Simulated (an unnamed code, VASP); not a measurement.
# Cross-check of Si5Ge3O16 (amorphous 62SiO2-38GeO2 (mol %)) between VASP and the unnamed code, part 2 of 2

One calculation is typed for both programs; each brings its own data sets. How far apart do they land? Of the first pair: The cell is taken from a series of runs on this material, whose earlier steps may have relaxed, scaled, displaced or heated it; both programs get it as it stands.

VASP 6.6.1 and the unnamed code.

So far. Step 3 (VASP: single point, PBE, pair 1): The run ends at a pressure of -3.14 GPa, with forces up to 0.58 eV/Å.

## 6. VASP: single point, PBE, start cell, pair 2

Level of this step: PBE; plane waves and PAW (Si, Ge_d, O) (VASP).

The same cell, functional and mesh now go to VASP, with its own data sets.

Contents of INCAR:

```
SYSTEM = Si5Ge3O16
PREC = Accurate
ENCUT = 520
EDIFF = 1E-06
NELM = 120
ISMEAR = 0
SIGMA = 0.01
LREAL = Auto
ALGO = Normal
GGA = PE
NBANDS = 384
LORBIT = 11
LWAVE = .FALSE.
LCHARG = .FALSE.
ISIF = 2
LASPH = .TRUE.
GGA_COMPAT = .FALSE.
EFERMI = MIDGAP
NCORE = 2
```

Contents of POSCAR:

```
Si5Ge3O16
1.0
   11.3914000000      0.0000000000      0.0000000000
    0.0000000000     11.3914000000      0.0000000000
    0.0000000000      0.0000000000     11.3914000000
Si Ge O
20 12 64
Direct
    0.9603209439      0.3565584564      0.6172902365
    0.5160910863      0.6922064013      0.6502361431
    0.3043962990      0.7341415454      0.4906596204
    0.6171322226      0.3524500939      0.8206102850
    0.4519110908      0.6964903348      0.0443141317
    0.9643239637      0.2008006040      0.8520199449
    0.2242481170      0.1859385150      0.2503467528
    0.9578717278      0.5002019067      0.3061432309
    0.8648980810      0.9509981214      0.7951437049
    0.2386010499      0.9812490124      0.5901732886
    0.3926734203      0.5281615956      0.8310392050
    0.6315202697      0.2465368611      0.5619941359
    0.1286935759      0.5099987710      0.8776708745
    0.6285970118      0.1140772864      0.2161718489
    0.1013571642      0.5640307600      0.5419439226
    0.8751602086      0.4291834191      0.9105026599
    0.7865758379      0.0117018101      0.5318661446
    0.7083677160      0.3655125797      0.3279842688
    0.6106185368      0.6043594290      0.2393560054
    0.7514967432      0.7778587355      0.4042786664
    0.2505925523      0.7328072054      0.2095967133
    0.8498516425      0.6491388240      0.0976701722
    0.1772126341      0.4445458855      0.1544586267
    0.4376635005      0.1115139491      0.4274891585
    0.9946889759      0.7108783819      0.7637603806
    0.8455413733      0.9190529698      0.1722703092
    0.2212195165      0.0784100286      0.8658022719
    0.5986972628      0.8669698193      0.8619660446
    0.1202661657      0.9636743508      0.1063960532
    0.4976034552      0.1303702793      0.9590041610
[... 60 atom lines left out ...]
    0.8403795846      0.9772196569      0.6570482996
    0.0243692610      0.5453412223      0.4231525537
    0.8505890409      0.7977684920      0.0759608125
    0.9761662307      0.2641203013      0.5120266166
    0.5008164054      0.4356093193      0.8279930474
    0.8069069649      0.6828221290      0.4953122531
```

Contents of KPOINTS:

```
Automatic mesh
0
Gamma
1 1 1
0 0 0
```

PAW data sets: Si, Ge_d and O (PBE family, release 64).

The run is started by

```console
> mpirun -np 8 vasp_gam
```

Numbers of over 12 decimals in the logs are rounded to 6 here.

Output:

```text
[... set-up lines as in an earlier step ...]
 entering main loop
       N       E                     dE             d eps       ncg     rms          rms(c)
DAV:   1     0.181488037691E+05    0.18149E+05   -0.23047E+05  1048   0.307E+03
DAV:   2     0.309285161604E+04   -0.15056E+05   -0.14208E+05   896   0.967E+02
DAV:   3    -0.405856860386E+03   -0.34987E+04   -0.33413E+04   872   0.332E+02
DAV:   4    -0.782696060622E+03   -0.37684E+03   -0.37089E+03   904   0.129E+02
[...]
DAV:  17    -0.692489204938E+03   -0.11430E-04   -0.19050E-04   936   0.413E-02    0.161E-02
DAV:  18    -0.692489203225E+03    0.17131E-05   -0.31515E-05   880   0.184E-02    0.107E-02
DAV:  19    -0.692489202541E+03    0.68420E-06   -0.54113E-06   824   0.117E-02
   1 F= -.69248920E+03 E0= -.69248920E+03  d E =0.000000E+00
```

From OUTCAR (step 6):

```text
  FREE ENERGIE OF THE ION-ELECTRON SYSTEM (eV)
  ---------------------------------------------------
  free  energy   TOTEN  =      -692.4892025405 eV

  energy  without entropy=     -692.4892025405  energy(sigma->0) =     -692.48920254
```

The run ends at a pressure of 2.82 GPa, with forces up to 2.8 eV/Å.

## 7. Comparison

What differs besides the data sets and the points named for the pairs above, as far as they apply: the cutoff is 420 eV in the unnamed code and 520 eV in VASP (PREC = Accurate, projectors in real space). Total energies have different zeros and are not compared.

Forces on 10 of the 96 atoms, those with the largest forces and the largest differences (eV/Å; atoms numbered as in POSCAR):

```csv
atom,"unnamed code x, y, z","VASP x, y, z"
Si9,"-0.993, 0.330, -1.879","-0.982, 0.346, -1.859"
Si19,"2.767, 0.618, 0.111","2.730, 0.611, 0.134"
Ge22,"-0.702, -0.884, 1.648","-0.732, -0.915, 1.654"
Ge25,"-0.612, -1.704, -1.187","-0.588, -1.642, -1.185"
Ge26,"-0.530, -1.395, 1.257","-0.517, -1.360, 1.266"
O34,"1.261, 0.838, 0.883","1.292, 0.718, 0.859"
O60,"0.009, -0.477, 0.043","0.036, -0.497, 0.162"
O76,"0.930, 1.206, 1.133","0.878, 1.263, 1.086"
O79,"0.053, 0.902, -0.574","0.134, 0.851, -0.501"
O93,"0.301, 0.918, -1.994","0.302, 0.879, -1.964"
```

The forces differ by 36 meV/Å r.m.s., which is 5.0 % of the r.m.s. force of 0.705 eV/Å (both taken over all components).

## 8. The unnamed code: relaxation, PBE

This run makes the geometry at which the two programs are then compared.

The structure compared here is the end of the unnamed-code relaxation.

This is the run of step 5 again, met here at its other cell.

## 9. VASP: single point, PBE, relaxed atoms in a fixed cell, pair 3

The same cell, functional and mesh now go to VASP, with its own data sets.

INCAR is that of step 6.

Contents of POSCAR:

```
Si5Ge3O16
1.0
   11.3914000000      0.0000000000      0.0000000000
    0.0000000000     11.3914000000      0.0000000000
    0.0000000000      0.0000000000     11.3914000000
Si Ge O
20 12 64
Direct
    0.9672400000      0.3687800000      0.6136500000
    0.5159200000      0.6824400000      0.6571000000
    0.3031600000      0.7413400000      0.4933100000
    0.6190700000      0.3425200000      0.8203900000
    0.4562500000      0.6907200000      0.0517300000
    0.9727000000      0.2013900000      0.8421500000
    0.2134200000      0.1866700000      0.2480900000
    0.9532100000      0.5014200000      0.3039200000
    0.8604900000      0.9495300000      0.7933400000
    0.2457500000      0.9911900000      0.5868900000
    0.3954300000      0.5189700000      0.8432900000
    0.6276700000      0.2418600000      0.5574800000
    0.1258000000      0.5176900000      0.8798300000
    0.6286100000      0.1151100000      0.2132600000
    0.0932100000      0.5772900000      0.5392300000
    0.8788300000      0.4243500000      0.9077000000
    0.7855400000      0.0109300000      0.5312400000
    0.7028900000      0.3647700000      0.3256500000
    0.6158600000      0.6015200000      0.2440500000
    0.7580000000      0.7821900000      0.4012200000
    0.2558000000      0.7288400000      0.2130200000
    0.8438300000      0.6409500000      0.1029300000
    0.1682100000      0.4479700000      0.1611300000
    0.4333200000      0.1252500000      0.4191700000
    0.9873800000      0.7115500000      0.7585700000
    0.8499600000      0.9118000000      0.1747700000
    0.2269900000      0.0750100000      0.8689900000
    0.5966800000      0.8604200000      0.8648600000
    0.1263200000      0.9586500000      0.1082200000
    0.4995600000      0.1213000000      0.9531100000
[... 60 atom lines left out ...]
    0.8356200000      0.9599300000      0.6539800000
    0.0162900000      0.5523000000      0.4212000000
    0.8405800000      0.7932900000      0.0680200000
    0.9800500000      0.2867100000      0.4955000000
    0.4966800000      0.4169300000      0.8375800000
    0.8161600000      0.6889600000      0.4940400000
```

KPOINTS is that of step 6.

The run is started by

```console
> mpirun -np 8 vasp_gam
```

Output:

```text
[... set-up lines as in an earlier step ...]
 entering main loop
       N       E                     dE             d eps       ncg     rms          rms(c)
DAV:   1     0.178707212393E+05    0.17871E+05   -0.23118E+05  1048   0.307E+03
DAV:   2     0.293563030378E+04   -0.14935E+05   -0.14154E+05   912   0.947E+02
DAV:   3    -0.422538811399E+03   -0.33582E+04   -0.32141E+04   848   0.327E+02
DAV:   4    -0.780694191037E+03   -0.35816E+03   -0.35225E+03   904   0.125E+02
[...]
DAV:  16    -0.697222631233E+03    0.15744E-04   -0.88851E-05  1104   0.374E-02    0.890E-03
DAV:  17    -0.697222628729E+03    0.25046E-05   -0.28690E-05  1104   0.199E-02    0.661E-03
DAV:  18    -0.697222627898E+03    0.83049E-06   -0.84287E-06   856   0.104E-02
   1 F= -.69722263E+03 E0= -.69722263E+03  d E =0.000000E+00
```

Parts of OUTCAR (step 9):

```text
  FREE ENERGIE OF THE ION-ELECTRON SYSTEM (eV)
  ---------------------------------------------------
  free  energy   TOTEN  =      -697.2226278981 eV

  energy  without entropy=     -697.2226278981  energy(sigma->0) =     -697.22262790
```

The run ends at a pressure of -2.89 GPa, with forces up to 0.100 eV/Å.

## 10. Side by side

The two programs side by side:

```csv
quantity,unnamed code,VASP,difference
gap on the k mesh (eV),3.549,3.530,+0.019
```

Forces on 7 of the 96 atoms, those with the largest forces and the largest differences (eV/Å; atoms numbered as in POSCAR):

```csv
atom,"unnamed code x, y, z","VASP x, y, z"
O59,"0.002, -0.001, 0.000","0.074, -0.008, -0.044"
O60,"0.000, -0.001, 0.002","0.024, -0.032, 0.092"
O78,"0.002, 0.002, -0.005","0.039, 0.055, -0.052"
O79,"-0.003, 0.000, 0.001","0.059, -0.044, 0.049"
O82,"-0.007, -0.004, 0.004","0.073, 0.019, -0.029"
O84,"-0.006, 0.001, 0.005","-0.039, -0.019, 0.077"
O94,"0.003, -0.007, -0.011","0.019, -0.069, -0.039"
```

The forces differ by 27 meV/Å r.m.s., where the r.m.s. force is 0.004 eV/Å in the unnamed code and 0.027 eV/Å in VASP: the atoms lie near their places of rest in the unnamed code, so a percentage would say little (all taken over all components). A gap on the mesh is an upper bound, since the band edges may lie between its points.

## 11. Outcome

| Quantity | Value |
| --- | --- |
| r.m.s. force difference (single point, PBE, pair 1) | 26 meV/Å |
| r.m.s. force difference (single point, PBE, start cell, pair 2) | 5.0 % of the r.m.s. force |
| r.m.s. force difference (single point, PBE, relaxed atoms in a fixed cell, pair 3) | 27 meV/Å |

What this shows: The r.m.s. force difference is 27 meV/Å (single point, PBE, relaxed atoms in a fixed cell, pair 3), beyond the 12 meV/Å picked in this series as the mark of a large difference. What causes the difference of the single point, PBE, pair 1 pair stays open here. What causes the difference of the single point, PBE, start cell, pair 2 pair stays open here. What causes the difference of the single point, PBE, relaxed atoms in a fixed cell, pair 3 pair stays open here. Such differences can come from data sets, numerical settings and the points named under the comparisons, not from the functional's error against experiment.

[Lines on the potential files, build, host, timing and source positions are cut from VASP's logs without a mark.]

[Logs are printed without paths, hosts, clocks, repeated set-up lines and the standing remarks that a program may print on its own settings, such as how far it seeks lower states.]

[Hosts, paths, dates, database ids (printed as entryN), source tags and the programs' standing remarks are cut or masked in the printed files.]

[VASP runs that did not converge can be left out without a line of their own.]
